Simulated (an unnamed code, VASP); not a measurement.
## TeWS: VASP beside the unnamed code

One calculation is typed for both programs; each brings its own data sets. How far apart do they land? The structure shown is the end of the unnamed-code relaxation below.

Program: the unnamed code. Level of theory: plane waves, with VASP 6.6.1 beside it; PBEsol with D3(BJ). Results are calculated unless marked as measured.

## (1) The starting structure

The cell holds 3 atoms: 1 W, 1 S and 1 Te. Cell: a = 3.285 Å, b = 3.285 Å, c = 34.000 Å, α = 90.0°, β = 90.0°, γ = 120.0°. Vacuum lies along c.

## (2) the unnamed code: relaxation, PBEsol with D3(BJ)

The unnamed code runs on its PAW soft_1 files.

This run makes the geometry at which the two programs are then compared.

Input file input.yaml:

```yaml
crystal:
  lattice:
    - [3.3675, 0.0, 0.0]
    - [-1.68375, 2.9163405472, 0.0]
    - [0.0, 0.0, 34.0]
  atoms:
    - { symbol: W, position: [0.3333333333, 0.6666666667, 0.5] }
    - { symbol: S, position: [0.6666666667, 0.3333333333, 0.5497058823] }
    - { symbol: Te, position: [0.6666666667, 0.3333333333, 0.4502941177] }
  periodic: [true, true, false]
kpoints:
  mp_grid: { grid: [9, 9, 1] }
hamiltonian:
  xc: pbesol
  dispersion: d3bj
  pseudopotentials: { kind: paw, paw: { folder: soft_1 }, xc_functional: pbe }
scf:
  occupations: { method: fermi_dirac, width: 0.02 }
relax:
  f_tol: 0.01
  max_steps: 100
  cell: {}
```

Command:

```bash
$ dft run input.yaml --threads 4 --pin off --max-ram 17510MiB --backend cpu --events-out ev --progress --plain --runs-dir out
```

Numbers of over 12 decimals in the logs are rounded to 6 here.

The program printed:

```text
Engine: dft, aarch64-unknown-linux-gnu
Pseudopotentials: kind: paw
Pseudopotential: W, paw, valence charge 14, recommended cutoff 420 eV (normal), soft_1/W.paw
Pseudopotential: S, paw, valence charge 6, recommended cutoff 420 eV (normal), soft_1/S.paw
Pseudopotential: Te, paw, valence charge 16, recommended cutoff 420 eV (normal), soft_1/Te.paw
Functional definition: PBEsol
  exchange = pbesol_x
  correlation = pbesol_c
Crystal: 3 atoms, lattice volume = 333.906 Å³
Basis set: ecut = 420 eV, 6581 PW (Γ), exchange–correlation on 48×48×480 points (8 copies of the dense FFT grid, shifted against one another)
Bands: 22, of which v1, the nominal top of the filled ones, is band 18 counted from 1 (17 counted from 0)
Symmetry: 6 space group operations
Space group: P3m1 (ITA 156), of the structure as read, at distance tolerance 6.9e-5 Å
k-points: 12 of 81 (time reversal used)
Non-local potential: W, projectors of the file, l = 0: 3, l = 1: 2, l = 2: 2, l = 3: 1
Non-local potential: S, projectors of the file, l = 0: 2, l = 1: 2, l = 2: 1
Non-local potential: Te, projectors of the file, l = 0: 2, l = 1: 2, l = 2: 2, l = 3: 1
PAW form: soft (Blöchl's): semilocal exchange-correlation on the pseudo side does not see the compensation charge
PAW frozen core: W, regenerated for the run's functional, and the local potential with it (the file was generated under x = pbe(κ = 0.804, μ = 0.219515), c = pbe(β = 0.066725))
PAW frozen core: S, regenerated for the run's functional, and the local potential with it (the file was generated under x = pbe(κ = 0.804, μ = 0.219515), c = pbe(β = 0.066725))
PAW frozen core: Te, regenerated for the run's functional, and the local potential with it (the file was generated under x = pbe(κ = 0.804, μ = 0.219515), c = pbe(β = 0.066725))
PAW one-centre angular grid: W, 590 points (default); XC on 64 Gauss nodes
PAW one-centre angular grid: S, 110 points (default); XC on 64 Gauss nodes
PAW one-centre angular grid: Te, 590 points (default); XC on 64 Gauss nodes
Initial density: superposition of atomic densities (neutral atoms: chi_scale 0, normalization atom)
Initial wavefunctions: pseudopotential atomic-orbital guess
Functional: x = pbesol(κ = 0.804, μ = 0.123457), c = pbesol(β = 0.046)
SCF iter   1: F=—  HF=-18045.958969 eV  |F-HF|=—  |Δ(HF+E_count)|=         —  Δρ=1.53e-2  dr2=1.93e0  ethr=3.10e-3  ⟨swp⟩=20.0  Hψ=2627  notcnv=0
preconditioner: auto → Resta (q_TF=auto, 1.882 Å⁻¹)  ε∞=2.2  [insulator: Δε(μ)=1.303 eV  Ē_g=7.955 eV  σ=0.020 eV  W_gap=1.00  n_scr=20 (ndim 8)  ℏωp=8.6 eV  f_vac=0.775  D(μ)=0.00/eV (n_scr^D=0)  ε∞_Penn≈2.2  vacuum switching on, ρ_ref=4.6e-3 e/Å³]
SCF iter   2: F=—  HF=-18045.808469 eV  |F-HF|=—  |Δ(HF+E_count)|=   1.51e-1  Δρ=9.76e-3  dr2=2.58e0  ethr=3.10e-3  ⟨swp⟩=5.2  Hψ=746  notcnv=0
SCF iter   3: F=—  HF=-18045.635597 eV  |F-HF|=—  |Δ(HF+E_count)|=   1.73e-1  Δρ=6.93e-3  dr2=6.98e-1  ethr=3.10e-3  ⟨swp⟩=4.5  Hψ=534  notcnv=0
SCF iter   4: F=—  HF=-18045.577670 eV  |F-HF|=—  |Δ(HF+E_count)|=   5.79e-2  Δρ=3.33e-3  dr2=1.24e-1  ethr=1.94e-3  ⟨swp⟩=2.6  Hψ=457  notcnv=0
SCF iter   5: F=—  HF=-18045.563638 eV  |F-HF|=—  |Δ(HF+E_count)|=   1.40e-2  Δρ=1.34e-3  dr2=6.21e-3  ethr=3.44e-4  ⟨swp⟩=3.8  Hψ=530  notcnv=0
SCF iter   6: F=—  HF=-18045.563648 eV  |F-HF|=—  |Δ(HF+E_count)|=   1.07e-5  Δρ=4.72e-4  dr2=4.87e-4  ethr=1.73e-5  ⟨swp⟩=3.4  Hψ=608  notcnv=0
SCF iter   7: F=—  HF=-18045.563729 eV  |F-HF|=—  |Δ(HF+E_count)|=   8.04e-5  Δρ=1.15e-4  dr2=4.97e-5  ethr=1.35e-6  ⟨swp⟩=3.6  Hψ=584  notcnv=0
SCF iter   8: F=—  HF=-18045.563701 eV  |F-HF|=—  |Δ(HF+E_count)|=   2.78e-5  Δρ=2.68e-5  dr2=2.84e-6  ethr=1.38e-7  ⟨swp⟩=3.0  Hψ=511  notcnv=0
SCF iter   9: F=—  HF=-18045.563704 eV  |F-HF|=—  |Δ(HF+E_count)|=   3.53e-6  Δρ=6.49e-6  dr2=1.46e-7  ethr=7.90e-9  ⟨swp⟩=3.9  Hψ=606  notcnv=0
SCF iter  10: F=-18045.563704 eV  HF=-18045.563704 eV  |F-HF|=1.68e-9  |Δ(HF+E_count)|=   6.10e-8  Δρ=1.71e-6  dr2=1.54e-8  ethr=2.78e-10  ⟨swp⟩=8.0  Hψ=1304  notcnv=0
SCF 1 converged in 10 iterations: F = -18045.563704 eV  dr2 = 1.54e-8
  greatest PAW one-centre occupation: 0.999 electrons in one spin orbital (limit 2), on the W atom at site 0 (counted from 0), in its partial waves of l = 0
relax step   1: F+E_penalty+E_count = -18045.56370445 eV  Δ(F+E_penalty+E_count) = +0.000e0 eV  max|allowed force component| = 5.697e0 eV/Å  Δτ_max = 0.0000 Å  P = -1.769 N/m  Ω = 333.906 Å³  fix = [c, alpha, beta]  reactions: c -0.000 N/m  (10 SCF iters, dr2 threshold 1.00e-7 eV, accepted)
[...]
relax step   3: F+E_penalty+E_count = -18046.21209908 eV  Δ(F+E_penalty+E_count) = -1.244e-1 eV  max|allowed force component| = 4.690e-1 eV/Å  Δτ_max = 0.0436 Å  P = -1.025 N/m  Ω = 318.756 Å³  energy of the carried Pulay correction = +8.633e-4 eV  fix = [c, alpha, beta]  reactions: c -0.000 N/m  (10 SCF iters, dr2 threshold 3.00e-7 eV, accepted)
[...]
relax step   4: F+E_penalty+E_count = -18046.21992791 eV  Δ(F+E_penalty+E_count) = -7.829e-3 eV  max|allowed force component| = 1.619e-1 eV/Å  Δτ_max = 0.0301 Å  P = +0.426 N/m  Ω = 317.169 Å³  energy of the carried Pulay correction = +9.561e-4 eV  fix = [c, alpha, beta]  reactions: c +0.000 N/m  (8 SCF iters, dr2 threshold 3.00e-7 eV, accepted)
[...]
relax step   5: F+E_penalty+E_count = -18046.22106356 eV  Δ(F+E_penalty+E_count) = -1.136e-3 eV  max|allowed force component| = 6.390e-3 eV/Å  Δτ_max = 0.0080 Å  P = -0.022 N/m  Ω = 317.671 Å³  energy of the carried Pulay correction = +9.267e-4 eV  fix = [c, alpha, beta]  reactions: c -0.000 N/m  (6 SCF iters, dr2 threshold 3.00e-7 eV, accepted)
[...]
relax step   6: F+E_penalty+E_count = -18046.22017083 eV  Δ(F+E_penalty+E_count) = +8.927e-4 eV  max|allowed force component| = 6.072e-3 eV/Å  Δτ_max = 0.0000 Å  P = -0.023 N/m  Ω = 317.671 Å³  fix = [c, alpha, beta]  reactions: c -0.000 N/m  stress off target by 2.33e-2 N/m on what of the cell is left free  SCF on the basis re-selected at this cell (its energy is not comparable with the rows above)  (8 SCF iters)
basis re-selected at this cell: Δ(F+E_penalty+E_count) = +8.927e-4 eV, ΔP = -0.002 N/m vs the last step (what re-selecting the basis moved, of the pressure what is left beyond the Pulay correction that the steps carried, after the strain that the cell walked since its last selection, with what the two solves' SCF thresholds leave and, on support functions, any second-order correction that the steps lacked; it is no m [...]
SCF converged after 8 iterations
Free energy (F): -18046.220171 eV
Harris-Foulkes:  -18046.220171 eV  (|F-HF|=8.73e-11)
Internal energy: -18046.220171 eV  (E = F + TS)
E sigma→0 (E₀):  -18046.220171 eV
Fermi energy:    -4.430229 eV
--- Per-component energies (eV) ---
  E_band       = -1019.776175
  E_kinetic    = 703.589890
  E_local      = -89072.777100  (includes V_loc(G=0)·N_el)
  E_nonlocal   = 81.477946
  E_hartree    = 44128.545092
  E_xc         = -476.530625
  E_vxc        = -417.098228  (∫ρ·V_xc dr)
  E_paw        = -13638.196629  (= ΣΔE_a)
  E_vpaw       = -572.059011  (= ΣTr[D̂ρ^β])
  E_aug_tail   = 0.000230  (compensation charges beyond the density's cutoff)
  E_ewald      = 40227.936794
  E_disp       = -0.924386  (pairwise vdW)
  E_core_change = 0.658618  (= ΣΔE_core)
  E_smearing   = -0.000000  (= −TS)
  E_closure    = 0.000000  (closes the sum)
  Σ components = -18046.220171   (vs F -18046.220171, Δ=0.00e0)
--- Forces (eV/Å), atoms counted from 1 ---
  atom   1  W      0.00000000     0.00000000     0.00044112
  atom   2  S      0.00000000     0.00000000    -0.00607183
  atom   3  Te    -0.00000000    -0.00000000     0.00563111
  max |Σ_I F_I| component: 4.05e-7 eV/Å
--- 2D stress c σ (N/m, compression-positive) ---
       -0.023326      -0.000000       0.000000
       -0.000000      -0.023326       0.000000
        0.000000       0.000000      -0.000000
  P = ½ c Tr σ = -0.0233 N/m
--- Relaxed structure (5 steps of the walk, 5 accepted, 1 SCFs on fresh bases) ---
  F+E_penalty+E_count = -18046.22017083 eV   max|allowed force component| = 6.072e-3 eV/Å   (the final SCF, on the basis selected at the relaxed cell)
  cell:  # Å, volume = 317.6707 Å³
    - [3.284610, 0, 0]
    - [-1.642305, 2.844556, 0]
    - [0, 0, 34.0]
  atoms:
    - { symbol: W, position: [0.333333, 0.666667, 0.504199] }
    - { symbol: S, position: [0.666667, 0.333333, 0.547919] }
    - { symbol: Te, position: [0.666667, 0.333333, 0.447883] }
```

Run time: 12 s. Hardware: 4 threads of Arm Neoverse V2, shared host; peak memory 0.59 GiB.

## (3) VASP: single point, PBEsol with D3(BJ)

The same cell, functional, mesh and smearing now go to VASP, with its own data sets.

Lines of VASP's logs that name or quote its potential files are left out.

Input file INCAR:

```
SYSTEM = TeWS
PREC = Accurate
ENCUT = 520
EDIFF = 1E-06
NELM = 120
ISMEAR = -1
SIGMA = 0.02
LREAL = .FALSE.
ALGO = Normal
GGA = PS
IVDW = 12
NBANDS = 15
LASPH = .TRUE.
LORBIT = 11
LWAVE = .FALSE.
LCHARG = .FALSE.
ISIF = 2
LDIPOL = .TRUE.
IDIPOL = 3
DIPOL = 0.5 0.5 0.5
LVHAR = .TRUE.
GGA_COMPAT = .FALSE.
EFERMI = MIDGAP
NELMDL = -8
KPAR = 2
```

Input file POSCAR:

```
TeWS
1.0
    3.2846100772      0.0000000000      0.0000000000
   -1.6423050386      2.8445557684      0.0000000000
    0.0000000000      0.0000000000     34.0000000000
W S Te
1 1 1
Direct
    0.3333333333      0.6666666667      0.5041986651
    0.6666666667      0.3333333333      0.5479186982
    0.6666666667      0.3333333333      0.4478826367
```

Input file KPOINTS:

```
Automatic mesh
0
Gamma
9 9 1
0 0 0
```

The projector-augmented-wave data sets are W, S and Te (PBE family, release 64).

Command:

```bash
$ mpirun -np 2 vasp_std
```

The program printed:

```text
[banner, memory and clock lines left out]
running    2 mpi-ranks, on    1 nodes
 distrk:  each k-point on    1 cores,    2 groups
 distr:  one band on    1 cores,    1 groups

 POSCAR found type information on POSCAR W S Te
 POSCAR found :  3 types and       3 ions
|                                                                             |
|               ----> ADVICE to this user running VASP <----                  |
|                                                                             |
|     You enforced a specific xc type in the INCAR file but a different       |
|     [... a line on the potential file left out ...]
|     I HOPE YOU KNOW WHAT YOU ARE DOING!                                     |
|                                                                             |

 LDA part: xc-table for (Slater+PW92), standard interpolation
 POSCAR, INCAR and KPOINTS ok, starting setup
 FFT: planning ... GRIDC
 FFT: planning ... GRID_SOFT
 FFT: planning ... GRID
 WAVECAR not read
 entering main loop
       N       E                     dE             d eps       ncg     rms          rms(c)
DAV:   1     0.138494249695E+03    0.13849E+03   -0.54945E+03   360   0.833E+02
DAV:   2    -0.575333935161E+01   -0.14425E+03   -0.13356E+03   614   0.146E+02
DAV:   3    -0.236102049185E+02   -0.17857E+02   -0.17636E+02   507   0.675E+01
DAV:   4    -0.240699309179E+02   -0.45973E+00   -0.45659E+00   503   0.140E+01
DAV:   5    -0.240817234376E+02   -0.11793E-01   -0.11787E-01   497   0.216E+00
DAV:   6    -0.240821968019E+02   -0.47336E-03   -0.47334E-03   557   0.365E-01
DAV:   7    -0.240821998412E+02   -0.30392E-05   -0.30394E-05   518   0.303E-02
DAV:   8    -0.240821999456E+02   -0.10438E-06   -0.10422E-06   471   0.436E-03    0.250E+01
DAV:   9    -0.231531969613E+02    0.92900E+00   -0.20492E+00   541   0.109E+01    0.114E+01
DAV:  10    -0.230178325919E+02    0.13536E+00   -0.95940E-01   486   0.671E+00    0.438E+00
DAV:  11    -0.229790453918E+02    0.38787E-01   -0.17079E-01   451   0.336E+00    0.871E-01
DAV:  12    -0.229763231173E+02    0.27223E-02   -0.19332E-02   493   0.100E+00    0.460E-01
DAV:  13    -0.229748881811E+02    0.14349E-02   -0.58190E-03   458   0.484E-01    0.244E-01
DAV:  14    -0.229748134572E+02    0.74724E-04   -0.94618E-04   493   0.194E-01    0.131E-01
[...]
DAV:  19    -0.229752494866E+02   -0.57493E-04   -0.63253E-06   500   0.153E-02    0.198E-02
DAV:  20    -0.229753502182E+02   -0.10073E-03   -0.33564E-06   400   0.124E-02    0.651E-03
DAV:  21    -0.229754088350E+02   -0.58617E-04   -0.22869E-06   405   0.745E-03    0.605E-03
DAV:  22    -0.229754355955E+02   -0.26761E-04   -0.45617E-07   363   0.324E-03    0.452E-03
DAV:  23    -0.229754485632E+02   -0.12968E-04   -0.58468E-07   380   0.266E-03    0.211E-03
DAV:  24    -0.229754580646E+02   -0.95014E-05   -0.23657E-07   327   0.218E-03    0.103E-03
DAV:  25    -0.229754599588E+02   -0.18942E-05   -0.45591E-08   327   0.109E-03    0.105E-03
DAV:  26    -0.229754607714E+02   -0.81258E-06   -0.10848E-08   292   0.451E-04
   1 F= -.23900008E+02 E0= -.23900008E+02  d E =-.169612E-16
```

OUTCAR, selected parts (step 3):

```text
ion  position               nearest neighbor table
   1  0.333  0.667  0.504-   2 2.41   2 2.41   2 2.41   3 2.69   3 2.69   3 2.69
   2  0.667  0.333  0.548-   1 2.41   1 2.41   1 2.41
   3  0.667  0.333  0.448-   1 2.69   1 2.69   1 2.69

  LATTYP: Found a hexagonal cell.
 ALAT       =     3.2846100772
 C/A-ratio  =    10.3513047823

 Subroutine GETGRP returns: Found  6 space group operations
 (whereof  6 operations were pure point group operations)

The static configuration has the point symmetry C_3v.

 Found     12 irreducible k-points:

   k-points           NKPTS =     12   k-points in BZ     NKDIM =     12   number of bands    NBANDS=     15

   dimension x,y,z NGX =    24 NGY =   24 NGZ =  256
   dimension x,y,z NGXF=    48 NGYF=   48 NGZF=  512

   ENCUT  =  520.0 eV  38.22 Ry    6.18 a.u.   6.11  6.11 63.22*2*pi/ulx,y,z

   NELECT =      18.0000    total number of electrons

 k-points in reciprocal lattice and weights: Automatic mesh
   0.00000000  0.00000000  0.00000000       0.012
   0.11111111 -0.00000000  0.00000000       0.074
   0.22222222 -0.00000000  0.00000000       0.074
   0.33333333 -0.00000000  0.00000000       0.074
   0.44444444 -0.00000000  0.00000000       0.074
   0.11111111  0.11111111  0.00000000       0.074
   0.22222222  0.11111111  0.00000000       0.148
   0.33333333  0.11111111  0.00000000       0.148
   0.44444444  0.11111111  0.00000000       0.074
   0.22222222  0.22222222  0.00000000       0.074
   0.33333333  0.22222222  0.00000000       0.148
   0.33333333  0.33333333  0.00000000       0.025

 dipolmoment           0.000000      0.000000      0.071389 electrons x Angstroem

 average (electrostatic) potential at core
       1 -48.0229       2 -94.2097       3 -96.9093

 E-fermi :  -2.0702

 k-point     1 :       0.0000    0.0000    0.0000
  band No.  band energies     occupation
    ...
      5      -5.5587      2.00000
      6      -5.5587      2.00000
      7      -3.5445      2.00000
      8      -3.5445      2.00000
      9      -2.8159      2.00000
     10       0.1564      0.00000
     11       0.1564      0.00000
     12       0.9899      0.00000
     13       1.3191      0.00000
     14       1.3191      0.00000
    ...

 k-point     2 :       0.1111   -0.0000    0.0000
  band No.  band energies     occupation
    ...
      5      -5.4809      2.00000
      6      -5.4113      2.00000
      7      -3.9260      2.00000
      8      -3.7118      2.00000
      9      -2.8704      2.00000
     10      -0.0817      0.00000
     11       0.2454      0.00000
     12       0.2708      0.00000
     13       1.1353      0.00000
     14       1.2993      0.00000
    ...

 k-point     3 :       0.2222   -0.0000    0.0000
  band No.  band energies     occupation
    ...
      5      -5.8708      2.00000
      6      -5.4632      2.00000
      7      -4.6462      2.00000
      8      -3.8060      2.00000
      9      -3.3521      2.00000
     10      -1.0268      0.00000
     11      -0.0764      0.00000
     12       0.2387      0.00000
     13       1.2974      0.00000
     14       1.9456      0.00000
    ...

 Edisp (eV)   -0.92455

  Total      -0.15480    -0.15480    -0.14763     0.00000     0.00000     0.00000
  in kB      -0.78072    -0.78072    -0.74459     0.00000     0.00000     0.00000
  external pressure =       -0.77 kB  Pullay stress =        0.00 kB

  energy-cutoff  :      520.00
  volume of cell :      317.67
      direct lattice vectors                 reciprocal lattice vectors
     3.284610077  0.000000000  0.000000000     0.304450141  0.175774371  0.000000000
    -1.642305039  2.844555768  0.000000000     0.000000000  0.351548741  0.000000000
     0.000000000  0.000000000 34.000000000     0.000000000  0.000000000  0.029411765

 POSITION                                       TOTAL-FORCE (eV/Angst)
 -----------------------------------------------------------------------------------
     -0.00000      1.89637     17.14275         0.000000      0.000000     -0.013275
      1.64231      0.94819     18.62924        -0.000000     -0.000000     -0.030788
      1.64231      0.94819     15.22801         0.000000      0.000000      0.044063
 -----------------------------------------------------------------------------------
    total drift:                               -0.000000     -0.000000      0.000008

  FREE ENERGIE OF THE ION-ELECTRON SYSTEM (eV)
  ---------------------------------------------------
  free  energy   TOTEN  =       -23.9000084403 eV

  energy  without entropy=      -23.9000084403  energy(sigma->0) =      -23.90000844

 vacuum level on the upper side and lower side of the slab         3.028         1.646

 total charge
# of ion       s       p       d       tot
------------------------------------------
    1        0.537   0.629   4.264   5.430
    2        1.347   2.336   0.000   3.683
    3        1.386   2.025   0.082   3.493
--------------------------------------------------
tot          3.270   4.990   4.346  12.606

[... 3 further parts left out ...]
```

This run has no spin polarisation, so a moment on W, if there is one, isn't seen. The data set W keeps the semicore shell frozen, which is cheaper and a little less accurate.

## (4) Comparison

Known differences besides the potentials themselves: the unnamed code cuts the interaction across the vacuum, VASP repeats the sheet with a dipole correction (LDIPOL); the data sets hold 36 valence electrons in the unnamed code (on its PAW soft_1 files) and 18 in VASP; the cutoff is 420 eV in the unnamed code and 520 eV in VASP; the unnamed code makes its cores anew for this functional, VASP keeps those of its PBE data sets. Total energies have different zeros and are not compared.

Compared:

```csv
quantity,unnamed code,VASP,difference
gap on the k mesh (eV),1.487,1.491,-0.004
```

The largest component of a force difference here is 38 meV/Å. A gap on the mesh is an upper bound, since the band edges may lie between its points; neither run holds spin-orbit coupling, which can move the band edges of a compound of W. Where the cell holds vacuum, a pressure given here is an average over it and none of the material.

## (5) Outcome

| Item | Value |
| --- | --- |
| r.m.s. force difference (single point, PBEsol with D3(BJ)) | 16 meV/Å |

**Reading.** The r.m.s. force difference is 16 meV/Å (single point, PBEsol with D3(BJ)), beyond the 12 meV/Å picked in this series as the mark of a large difference. The data sets hold unlike numbers of valence electrons (36 in the unnamed code and 18 in VASP), so part of the differences may come from the potentials. What causes the difference of the single point, PBEsol with D3(BJ) pair stays open here. Such differences can come from data sets, numerical settings and the points named under the comparisons, not from the functional's error against experiment.

[Lines on the potential files, build, host, timing and source positions are cut from VASP's logs without a mark.]

[Logs are printed without paths, hosts, clocks, repeated set-up lines and the standing remarks that a program may print on its own settings, such as how far it seeks lower states.]

[Hosts, paths, dates, database ids (printed as entryN), source tags and the programs' standing remarks are cut or masked in the printed files.]

[VASP runs that did not converge can be left out without a line of their own.]
